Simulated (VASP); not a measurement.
OSZICAR of a VASP run on ZnF2 (rutile):

**OSZICAR**
```
       N       E                     dE             d eps       ncg     rms          rms(c)
DAV:   1     0.618934154754E+03    0.61893E+03   -0.27771E+04  1496   0.228E+03
DAV:   2     0.544950461358E+02   -0.56444E+03   -0.54205E+03  1664   0.537E+02
DAV:   3    -0.114080137463E+02   -0.65903E+02   -0.65528E+02  1747   0.195E+02
DAV:   4    -0.128080755461E+02   -0.14001E+01   -0.13992E+01  1684   0.311E+01
DAV:   5    -0.128210149710E+02   -0.12939E-01   -0.12939E-01  1740   0.288E+00    0.146E+01
DAV:   6    -0.961623552464E+01    0.32048E+01   -0.99730E+00  2377   0.494E+01    0.849E+00
DAV:   7    -0.975763389513E+01   -0.14140E+00   -0.24707E+00  1516   0.114E+01    0.537E+00
DAV:   8    -0.978772978901E+01   -0.30096E-01   -0.80787E-01  2345   0.186E+01    0.205E+00
DAV:   9    -0.971288049213E+01    0.74849E-01   -0.27958E-01  2628   0.159E+01    0.231E-01
DAV:  10    -0.971836804132E+01   -0.54875E-02   -0.61055E-02  2021   0.252E+00    0.247E-01
DAV:  11    -0.971766556978E+01    0.70247E-03   -0.49692E-03  2307   0.150E+00    0.628E-02
DAV:  12    -0.971779681201E+01   -0.13124E-03   -0.12178E-03  1572   0.270E-01    0.307E-02
DAV:  13    -0.971778020236E+01    0.16610E-04   -0.73375E-05  1777   0.185E-01    0.635E-03
DAV:  14    -0.971778046956E+01   -0.26721E-06   -0.78558E-06  1757   0.952E-02    0.479E-03
DAV:  15    -0.971778012421E+01    0.34536E-06   -0.42427E-06  2200   0.529E-02    0.109E-03
DAV:  16    -0.971778012956E+01   -0.53496E-08   -0.32177E-07  1423   0.856E-03
   1 F= -.97177801E+01 E0= -.97177801E+01  d E =-.971778E+01
       N       E                     dE             d eps       ncg     rms          rms(c)
DAV:   1    -0.971792842610E+01   -0.14830E-03   -0.10643E-02  1516   0.804E-01    0.817E-02
DAV:   2    -0.971787414381E+01    0.54282E-04   -0.24008E-04  1866   0.183E-01    0.487E-02
DAV:   3    -0.971783524415E+01    0.38900E-04   -0.26872E-05  2170   0.759E-02    0.481E-03
DAV:   4    -0.971783560670E+01   -0.36255E-06   -0.64535E-06  1551   0.201E-02    0.252E-03
DAV:   5    -0.971783559908E+01    0.76188E-08   -0.13601E-07  1229   0.110E-02
   2 F= -.97178356E+01 E0= -.97178356E+01  d E =-.554695E-04
```

Problem. Which electronic solver shows in the log?

Solution. It is blocked Davidson (ALGO = Normal, or the opening steps of other solvers). The INCAR had ALGO = Normal.

Problem. Can the final energy be trusted as converged?

Solution. The run converged. It stopped with EDIFF = 1E-7, NELM = 100, NSW = 30 and EDIFFG = -0.01 after 2 ionic steps (optB88-vdW, plane waves, VASP's PBE PAW potentials (set 64)).

The compound is ZnF2 in the rutile structure. This run relaxes it. Symmetry was kept, so distortions that lower it aren't found.
